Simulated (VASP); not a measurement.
# GdBi (rocksalt type) (Fm-3m) in VASP: single point with PBE

Aim: the single point of GdBi (rocksalt type) with PBE.

All numbers are computed with VASP 6.6.1; they aren't measurements. Logs are shortened: lines on timing, memory, paths and dates and some standing lists are left out, and cuts for length are marked.

## (1) The cell of the first run

It takes space group Fm-3m (No. 225, cubic). The conventional cell has a = 6.407 Å, b = 6.407 Å, c = 6.407 Å, α = 90.00°, β = 90.00°, γ = 90.00°. Within 4.2 Å of Gd (site symmetry m-3m) lie 6 Bi at 3.20 Å. Within 4.2 Å of Bi (site symmetry m-3m) lie 6 Gd at 3.20 Å.

## (2) Single point, PBE

Input file POSCAR:

```
GdBi
1.0
    0.0000000000      3.2035852183      3.2035852183
    3.2035852183      0.0000000000      3.2035852183
    3.2035852183      3.2035852183      0.0000000000
Gd Bi
1 1
Direct
    0.0000000000      0.0000000000      0.0000000000
    0.5000000000      0.5000000000      0.5000000000
```

Input file INCAR.step1:

```
PREC = Accurate ; ENCUT = 520
EDIFF = 1E-6 ; ISMEAR = -1
SIGMA = 0.05 ; LREAL = False
LASPH = True ; NELM = 100
ALGO = Fast ; ISIF = 2
LWAVE = False ; LCHARG = True
LMAXMIX = 6 ; GGA = PE
NBANDS = 24
```

Input file KPOINTS.step1:

```
regular mesh
0
Gamma
  11 11 11
```

Input file INCAR.step2:

```
PREC = Accurate ; ENCUT = 520
EDIFF = 1E-6 ; ISMEAR = -5
SIGMA = 0.05 ; LREAL = False
LASPH = True ; NELM = 100
ALGO = Fast ; ISIF = 2
LWAVE = False ; LCHARG = False
LMAXMIX = 6 ; GGA = PE
LORBIT = 11 ; NEDOS = 1001
ICHARG = 11
```

Input file KPOINTS.step2:

```
regular mesh
0
Gamma
  17 17 17
```

Potentials or basis: VASP PAW PBE potentials, release 64 (Gd, Bi_d).

Run with:

```console
> cat potpaw_PBE.64/Gd/POTCAR potpaw_PBE.64/Bi_d/POTCAR > POTCAR
> cp INCAR.step1 INCAR
> cp KPOINTS.step1 KPOINTS
> mpirun -np 1 vasp_std > vasp.out
> cp INCAR.step2 INCAR
> cp KPOINTS.step2 KPOINTS
> mpirun -np 1 vasp_std > vasp.out
```

OUTCAR:

```text
PREC = Accurate
   ENCUT = 520
   EDIFF = 1E-6
   ISMEAR = -5
   LREAL = False
   LASPH = True
   NELM = 100
   ISIF = 2
   GGA = PE
   LORBIT = 11
   ICHARG = 11

 ion  position               nearest neighbor table
   1  0.000  0.000  0.000-   2 3.20   2 3.20   2 3.20   2 3.20   2 3.20   2 3.20
   2  0.500  0.500  0.500-   1 3.20   1 3.20   1 3.20   1 3.20   1 3.20   1 3.20

  LATTYP: Found a face centered cubic cell.
 ALAT       =     6.4071704366

  Lattice vectors:

 A1 = (   0.0000000000,   3.2035852183,   3.2035852183)
 A2 = (   3.2035852183,   0.0000000000,   3.2035852183)
 A3 = (   3.2035852183,   3.2035852183,   0.0000000000)

Analysis of symmetry for initial positions (statically):
=====================================================================
 Subroutine PRICEL returns:
 Original cell was already a primitive cell.

 Routine SETGRP: Setting up the symmetry group for a
 face centered cubic supercell.

 Subroutine GETGRP returns: Found 48 space group operations
 (whereof 48 operations were pure point group operations)
 out of a pool of 48 trial point group operations.

The static configuration has the point symmetry O_h .

Analysis of symmetry for dynamics (positions and initial velocities):
=====================================================================
 Subroutine PRICEL returns:
 Original cell was already a primitive cell.

 Routine SETGRP: Setting up the symmetry group for a
 face centered cubic supercell.

 Subroutine GETGRP returns: Found 48 space group operations
 (whereof 48 operations were pure point group operations)
 out of a pool of 48 trial point group operations.

The dynamic configuration has the point symmetry O_h .

 Subroutine INISYM returns: Found 48 space group operations
 (whereof 48 operations are pure point group operations),
 and found     1 'primitive' translations

----------------------------------------------------------------------------------------

                                     Primitive cell

  volume of cell :      65.7565

  direct lattice vectors                    reciprocal lattice vectors
     0.000000000  3.203585218  3.203585218    -0.156075136  0.156075136  0.156075136
     3.203585218  0.000000000  3.203585218     0.156075136 -0.156075136  0.156075136
     3.203585218  3.203585218  0.000000000     0.156075136  0.156075136 -0.156075136

  length of vectors
     4.530553664  4.530553664  4.530553664     0.270330066  0.270330066  0.270330066
[... 89 lines left out ...]
   ISIF   =      2    stress and relaxation
   ISYM   =      2    0-nonsym 1-usesym 2-fastsym
   POTIM  = 0.5000    time-step for ionic-motion
   TEBEG  =    0.0;   TEEND  =   0.0 temperature during run
   PSTRESS=    0.0 pullay stress
   NELECT =      33.0000    total number of electrons
   NUPDOWN=      -1.0000    fix difference up-down
   EMIN   =  10.00;   EMAX   =-10.00  energy-range for DOS
   EFERMI =   0.00;   METHOD = LEGACY
   ISMEAR =    -5;   SIGMA  =   0.05  broadening in eV -4-tet -1-fermi 0-gaus
   EFERMI_NEDOS =   21; number of points for ismear=-14 and -15
   IALGO  =     68    algorithm
   IMIX   =      4    mixing-type and parameters
     AMIX     =   0.40;   BMIX     =  1.00
     AMIX_MAG =   1.60;   BMIX_MAG =  1.00
  volume/ion in A,a.u.               =      32.88       221.87
  Fermi-wavevector in a.u.,A,eV,Ry     =   1.300968  2.458473 23.028093  1.692517
  Thomas-Fermi vector in A             =   2.432132
   LORBIT       =     11    0 simple, 1 ext, 2 COOP (PROOUT), +10 PAW based schemes
   GGA     = PE    functional components
   LHFCALC =     F    Hartree Fock is set to
   AEXX    =    0.0000 exact exchange contribution
   IVDW    =     0    specifies the selected vdW correction
   LEPSILON=     F    determine dielectric tensor
   LRPA    =     F    only Hartree local field effects (RPA)
 non-spin polarized calculation
 RMM-DIIS sequential band-by-band and
 Fermi weights with tetrahedron method with Bloechl corrections
  energy-cutoff  :      520.00
  volume of cell :       65.76
 maximum number of plane-waves:      1807
 NGX is ok and might be reduce to    36

 number of electron      33.0000013 magnetization

 Free energy of the ion-electron system (eV)
  ---------------------------------------------------
  ext. energy  EPLUGINS =         0.00000000
  ---------------------------------------------------
  free energy    TOTEN  =        -9.54873487 eV

  energy without entropy =       -9.54873487  energy(sigma->0) =       -9.54873487

 E-fermi :   4.3150     XC(G=0):  -9.8425

 val. band max:        4.3156103428   @ k =   0.2353   0.2353   0.0000
 cond. band min:       4.3138522489   @ k =  -0.3529   0.4706   0.1765
 fundamental gap:     -0.0017580939
 Fermi energy:         4.3150005988

 k-point     1 :       0.0000    0.0000    0.0000
  band No.  band energies     occupation
      1     -37.8206      2.00000
      2     -17.3570      2.00000
      3     -17.3570      2.00000
      4     -17.3086      2.00000
      5     -17.3086      2.00000
      6     -17.3086      2.00000
[... 541 lines left out ...]
     19       5.0420      0.00000
     20       5.1251      0.00000

 [... further k-points ...]

------------------------ aborting loop because EDIFF is reached ----------------------------------------

  FORCE on cell =-STRESS in cart. coord.  units (eV):
  Direction    XX          YY          ZZ          XY          YZ          ZX
  --------------------------------------------------------------------------------------
  -------------------------------------------------------------------------------------
  Total       -0.0551524     -0.0551524     -0.0551524     -0.0000000      0.0000000     -0.0000000
  in kB       -1.3438044     -1.3438044     -1.3438044     -0.0000000      0.0000000     -0.0000000
  external PRESSURE =      -1.3438044 kB  Pullay stress =       0.0000000 kB

 VOLUME and BASIS-vectors are now :
 -----------------------------------------------------------------------------
  energy-cutoff  :      520.00
  volume of cell :       65.76
      direct lattice vectors                 reciprocal lattice vectors
     0.000000000  3.203585218  3.203585218    -0.156075136  0.156075136  0.156075136
     3.203585218  0.000000000  3.203585218     0.156075136 -0.156075136  0.156075136
     3.203585218  3.203585218  0.000000000     0.156075136  0.156075136 -0.156075136

 POSITION                                       TOTAL-FORCE (eV/Angst)
 -----------------------------------------------------------------------------------
      0.00000      0.00000      0.00000        -0.000000      0.000000     -0.000000
      3.20359      3.20359      3.20359         0.000000     -0.000000      0.000000
 -----------------------------------------------------------------------------------
    total drift:                                0.000000      0.000000      0.000000

  FREE ENERGIE OF THE ION-ELECTRON SYSTEM (eV)
  ---------------------------------------------------
  free  energy   TOTEN  =        -9.5487348736 eV

  energy  without entropy=       -9.5487348736  energy(sigma->0) =       -9.54873487

 total charge

# of ion       s       p       d       f       tot
--------------------------------------------------
    1        2.013   5.561   0.348   7.390  15.312
    2        1.443   1.690   9.880   0.000  13.013
--------------------------------------------------
tot          3.456   7.252  10.228   7.390  28.325
```

OUTCAR.step1:

```text
PREC = Accurate
   ENCUT = 520
   EDIFF = 1E-6
   ISMEAR = -1
   LREAL = False
[... 871 lines left out ...]
      0.00000      0.00000      0.00000         0.000000      0.000000     -0.000000
      3.20359      3.20359      3.20359        -0.000000     -0.000000      0.000000
 -----------------------------------------------------------------------------------
    total drift:                                0.000000      0.000000      0.000000

  FREE ENERGIE OF THE ION-ELECTRON SYSTEM (eV)
  ---------------------------------------------------
  free  energy   TOTEN  =        -9.8340275366 eV

  energy  without entropy=       -9.4418136911  energy(sigma->0) =       -9.63792061
```

OSZICAR.step1:

```text
N       E                     dE             d eps       ncg     rms          rms(c)
DAV:   1     0.254888884007E+03    0.25489E+03   -0.13670E+04  3632   0.647E+03
DAV:   2     0.271743540254E+02   -0.22771E+03   -0.21006E+03  3896   0.564E+02
DAV:   3    -0.722714313189E+01   -0.34401E+02   -0.33142E+02  4192   0.161E+02
[... 39 lines left out ...]
RMM:  43    -0.983401109913E+01   -0.48468E-05   -0.10924E-05  3740   0.846E-02    0.156E-02
RMM:  44    -0.983402531975E+01   -0.14221E-04   -0.11020E-05  3635   0.754E-02    0.181E-02
RMM:  45    -0.983403098908E+01   -0.56693E-05   -0.86835E-06  3718   0.728E-02    0.155E-02
RMM:  46    -0.983402807739E+01    0.29117E-05   -0.70098E-06  3563   0.664E-02    0.169E-02
RMM:  47    -0.983402753664E+01    0.54075E-06   -0.45460E-06  3332   0.550E-02
   1 F= -.98340275E+01 E0= -.96379206E+01  d E =-.392214E+00
```

Wall time 17 min (1 thread of Intel Xeon Platinum 8259CL at 2.50GHz (Skylake/Cascade Lake), shared host); peak memory 0.41 GiB.

What came out:

```yaml
Valence_electrons_inside_the_program's_atomic_spheres: Gd 15.31; Bi 13.01
```

Caveat: spin-orbit coupling is left out, which moves the levels of the heavy elements; semilocal functionals describe open f shells poorly, which spoils levels, moments and volumes. Spin polarisation is off, so any magnetic state and its effect on volume and gap are missing.
